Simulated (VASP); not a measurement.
Data:

```yaml
crystal:
  lattice:
    - [0.00000, 4.08846, 4.08846]
    - [4.08846, 0.00000, 4.08846]
    - [4.08846, 4.08846, 0.00000]
  atoms:
    - { symbol: Al, position: [0.62500, 0.12500, 0.62500] }
    - { symbol: Al, position: [0.12500, 0.62500, 0.62500] }
    - { symbol: Al, position: [0.62500, 0.62500, 0.12500] }
    - { symbol: Al, position: [0.62500, 0.62500, 0.62500] }
    - { symbol: Zn, position: [0.00000, 0.00000, 0.00000] }
    - { symbol: Zn, position: [0.25000, 0.25000, 0.25000] }
    - { symbol: O, position: [0.38945, 0.83166, 0.38945] }
    - { symbol: O, position: [0.41834, 0.86055, 0.86055] }
    - { symbol: O, position: [0.38945, 0.38945, 0.83166] }
    - { symbol: O, position: [0.86055, 0.41834, 0.86055] }
    - { symbol: O, position: [0.38945, 0.38945, 0.38945] }
    - { symbol: O, position: [0.86055, 0.86055, 0.86055] }
    - { symbol: O, position: [0.83166, 0.38945, 0.38945] }
    - { symbol: O, position: [0.86055, 0.86055, 0.41834] }
```

Level of theory: PBE GGA, VASP's PBE PAW potentials (set 64) (plane waves; VASP). Numerical set-up: LREAL = Auto, 520 eV cut-off, Gaussian smearing of 0.050 eV, potentials Al Zn O.

Question: Predict the band gap (along the path) with the smallest direct gap where there is one.

Answer: 
- band gap (along the path) = 3.84 eV
- smallest direct gap (along the path) = 3.84 eV

Only differences to runs with the same potentials and settings are physical.

The compound is ZnAl2O4 in the spinel structure. It was relaxed first.
